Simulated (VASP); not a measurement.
Here is the system:

```yaml
crystal:
  lattice:
    - [0.00000, 2.99697, 2.99697]
    - [2.99697, 0.00000, 2.99697]
    - [2.99697, 2.99697, 0.00000]
  atoms:
    - { symbol: Al, position: [0.25000, 0.25000, 0.25000] }
    - { symbol: Al, position: [0.75000, 0.75000, 0.75000] }
    - { symbol: Au, position: [0.00000, 0.00000, 0.00000] }
```

All values below come from PBEsol GGA, VASP's PBE PAW potentials (set 64) (plane waves; VASP 6.6.1). Numerical set-up: 480 eV cut-off, 14×14×14 Γ-centred mesh, first-order Methfessel-Paxton smearing of 0.10 eV, potentials Al Au.

Each row applies one change to this cell, which was relaxed at other settings and keeps the small stress of the first row; at a fixed cut-off the stress holds a Pulay part, so it need not integrate to ΔE exactly. Stress is in GPa, positive when the cell is compressed.

| change | ΔE (meV/atom) | σxx | σyy | σzz | largest shear component, with its sign (GPa) | largest force (eV/Å) |
|---|---|---|---|---|---|---|
| none | 0.0 | 0.41 | 0.41 | 0.41 | 0.00 | 0.000 |
| isotropic strain of +0.5 % | 0.7 | -1.31 | -1.31 | -1.31 | 0.00 | 0.000 |
| isotropic strain of -0.5 % | 2.2 | 2.23 | 2.23 | 2.23 | 0.00 | 0.000 |
| isotropic strain of +1.0 % | 4.2 | -2.87 | -2.87 | -2.87 | 0.00 | 0.000 |
| isotropic strain of -1.0 % | 7.5 | 4.20 | 4.20 | 4.20 | 0.00 | 0.000 |
| isotropic strain of +1.5 % | 10.4 | -4.32 | -4.32 | -4.32 | 0.00 | 0.000 |
| isotropic strain of -1.5 % | 16.2 | 6.31 | 6.31 | 6.31 | 0.00 | 0.000 |
| isotropic strain of +2.0 % | 19.1 | -5.66 | -5.66 | -5.66 | 0.00 | 0.000 |
| isotropic strain of -2.0 % | 28.2 | 8.59 | 8.59 | 8.59 | 0.00 | 0.000 |
| isotropic strain of +2.5 % | ___ | ___ | ___ | ___ | ___ | ___ |
| isotropic strain of -2.5 % | ___ | ___ | ___ | ___ | ___ | ___ |
| isotropic strain of +3.0 % | 43.3 | -8.03 | -8.03 | -8.03 | 0.00 | 0.000 |
| isotropic strain of -3.0 % | 63.6 | 13.65 | 13.65 | 13.65 | 0.00 | 0.000 |

Task: Some entries are withheld; supply them.

Result: 
- isotropic strain of +2.5 %, ΔE (meV/atom): 30.1
- isotropic strain of +2.5 %, σxx: -6.89
- isotropic strain of +2.5 %, σyy: -6.89
- isotropic strain of +2.5 %, σzz: -6.89
- isotropic strain of +2.5 %, largest shear component, with its sign (GPa): 0.00
- isotropic strain of +2.5 %, largest force (eV/Å): 0.000
- isotropic strain of -2.5 %, ΔE (meV/atom): 44.0
- isotropic strain of -2.5 %, σxx: 11.03
- isotropic strain of -2.5 %, σyy: 11.03
- isotropic strain of -2.5 %, σzz: 11.03
- isotropic strain of -2.5 %, largest shear component, with its sign (GPa): 0.00
- isotropic strain of -2.5 %, largest force (eV/Å): 0.000

Failed runs are left out, and for metals the shear rows, which the mesh's noise covers.

The compound is AuAl2 in the fluorite structure. The electron count is odd and the run is not spin-polarised, which forces a metal.
